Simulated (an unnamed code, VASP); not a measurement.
# ZrSeS: VASP beside the unnamed code

The input INCAR:

```
SYSTEM = ZrSeS
ALGO = Fast
DIPOL = 0.5 0.5 0.398
EDIFF = 1E-6
ENCUT = 520
GGA = PE
IDIPOL = 3
ISIF = 2
ISMEAR = 0
IVDW = 12
LASPH = .TRUE.
LCHARG = .TRUE.
LDIPOL = .TRUE.
LELF = .TRUE.
LREAL = .FALSE.
LVACPOTAV = .TRUE.
LVHAR = .TRUE.
LWAVE = .FALSE.
NBANDS = 33
NELM = 100
PREC = Accurate
SIGMA = 0.05
```

Contents of KPOINTS:

```
k-points
0
G
  9 9 1
  0 0 0
```

Contents of POSCAR:

```
ZrSeS
1.0
    3.7015346297      0.0000000000      0.0000000000
   -1.8507673148      3.2056230224      0.0000000000
    0.0000000000      0.0000000000     23.5961113488
Zr S Se
2 2 2
Direct
    0.0000000000      0.0000000000      0.2605226801
   -0.3333333333      0.3333333333      0.5431139756
    0.3333333333      0.6666666667      0.3198855762
    0.0000000000      1.0000000000      0.6024768717
    0.6666666667      0.3333333333      0.1907093899
    0.3333333333      0.6666666667      0.4733006854
```

Input for the unnamed code:

```yaml
crystal:
  lattice:
    - [3.7015346297, 0.0, 0.0]
    - [-1.8507673148, 3.2056230224, 0.0]
    - [0.0, 0.0, 23.5961113488]
  atoms:
    - { symbol: Zr, position: [0.0, 0.0, 0.2605226801] }
    - { symbol: S, position: [0.3333333333, 0.6666666667, 0.3198855762] }
    - { symbol: Se, position: [0.6666666667, 0.3333333333, 0.1907093899] }
    - { symbol: Zr, position: [-0.3333333333, 0.3333333333, 0.5431139756] }
    - { symbol: S, position: [0.0, 1.0, 0.6024768717] }
    - { symbol: Se, position: [0.3333333333, 0.6666666667, 0.4733006854] }
basis:
  ecutwfc: 420
kpoints:
  mp_grid: { grid: [9, 9, 1] }
hamiltonian:
  xc: pbe
  dispersion: d3bj
scf:
  occupations: { method: gaussian, width: 0.05 }
output:
  forces: true
  eigenvalues: true
efield:
  axis: 3
  dipole_correction: true
  ramp_width: 0.04
```

Alike in both runs: task single point; functional PBE; dispersion D3(BJ); k mesh 9 × 9 × 1; occupations gaussian, width 0.05 eV; no spin polarisation.

```csv
,VASP,unnamed code
version,VASP 6.6.1,unnamed code
potentials or method,"VASP PAW PBE potentials, release 64 (Zr_sv, S, Se)","scalar-relativistic, plane waves, PAW"
plane-wave cutoff (eV),520,420
valence electrons in the cell,48,68
```

VASP gave:

```
gap on the k mesh at the Fermi level (eV) : 0.54
least direct gap on the mesh (eV)         : 1.17
rms of the force components (eV/Å)        : 0.017
```

Q: Estimate the unnamed code's values.

A: gap on the k mesh at the Fermi level (eV): 0.55; least direct gap on the mesh (eV): 1.18; rms of the force components (eV/Å): 0.015.

The two sets of potentials don't hold the same shells in valence.

Cost of the runs:

|  | VASP | unnamed code |
| --- | --- | --- |
| wall time | not given | 14 s |
| run on | 1 core | 1 thread |
| processor | Intel Xeon 6975P-C (Granite Rapids) | Intel Xeon Platinum 8259CL (Skylake/Cascade Lake) |
| launch command | `mpirun -np 1 vasp_std > vasp.out` | `dft run input.yaml --threads 1 --pin off --max-ram 3072MiB --backend cpu --events-out ev --progress --plain --runs-dir out` |

Each run was timed once on a host shared with other jobs, which can slow it. A run may also have computed things that aren't shown. The unnamed code was a development build. These times show the scale of the cost.
